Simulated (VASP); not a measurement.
VASP input:

File POSCAR:
```
SiC
1
    0.0000000000     2.1800000000     2.1800000000
    2.1800000000     0.0000000000     2.1800000000
    2.1800000000     2.1800000000     0.0000000000
Si C
1 1
Direct
  0.0000000000   0.0000000000   0.0000000000
  0.2500000000   0.2500000000   0.2500000000
```

KPOINTS:
```
Automatic mesh
0
Gamma
8 8 8
0 0 0
```

**INCAR**
```
SYSTEM = SiC
PREC = Accurate
ENCUT = 520
EDIFF = 1E-6
NELM = 100
ALGO = Normal
LREAL = .FALSE.
LASPH = .TRUE.
ISMEAR = 0
SIGMA = 0.05
GGA = PE
LWAVE = .FALSE.
LCHARG = .FALSE.
ISIF = 2
LSORBIT = .TRUE.
MAGMOM = 0 0 0 0 0 0
GGA_COMPAT = .FALSE.
```

POTCAR, in this order: Si C (PBE.64 set). Program: vasp_std.

What VASP printed:

**standard output**
```
 POSCAR found type information on POSCAR SiC
 POSCAR found :  2 types and       2 ions
 Reading from existing POTCAR

 -----------------------------------------------------------------------------
|                                                                             |
|     EEEEEEE  RRRRRR   RRRRRR   OOOOOOO  RRRRRR      ###     ###     ###     |
|     E        R     R  R     R  O     O  R     R     ###     ###     ###     |
|     E        R     R  R     R  O     O  R     R     ###     ###     ###     |
|     EEEEE    RRRRRR   RRRRRR   O     O  RRRRRR       #       #       #      |
|     E        R   R    R   R    O     O  R   R                               |
|     E        R    R   R    R   O     O  R    R      ###     ###     ###     |
|     EEEEEEE  R     R  R     R  OOOOOOO  R     R     ###     ###     ###     |
|                                                                             |
|     ERROR: Noncollinear calculations require that VASP is compiled          |
|     without the flag -DNGXhalf and-DNGZhalf.                                |
|     You probably tried to run a noncollinear calculation                    |
|     (LNONCOLLINEAR=T) with the executable vasp_std. Use vasp_ncl            |
|     instead!                                                                |
|                                                                             |
|       ---->  I REFUSE TO CONTINUE WITH THIS SICK JOB ... BYE!!! <----       |
|                                                                             |
 -----------------------------------------------------------------------------
```

Q: From input and log, find the fault in this run and mend it.

A: The cause: LSORBIT needs the non-collinear program vasp_ncl. VASP stops with an error: ERROR: Noncollinear calculations require that VASP is compiled without the flag -DNGXhalf and-DNGZhalf. You probably tried to run a noncollinear calculation (LNONCOLLINEAR=T) with the executable vasp_std. Use vasp_ncl instead! ----> I REFUSE TO CONTINUE WITH THIS SICK JOB ... BYE!!! <---- To mend it, run vasp_ncl.

The mended run (PBE GGA with spin-orbit coupling, plane waves, VASP's PBE PAW potentials (set 64)) converges, and its OSZICAR ends with
```
   1 F= -.15057369E+02 E0= -.15057369E+02  d E =-.706592E-18  mag=    -0.0000     0.0000    -0.0000
```

The compound is SiC in the zinc blende structure. The cell was not relaxed at this level.
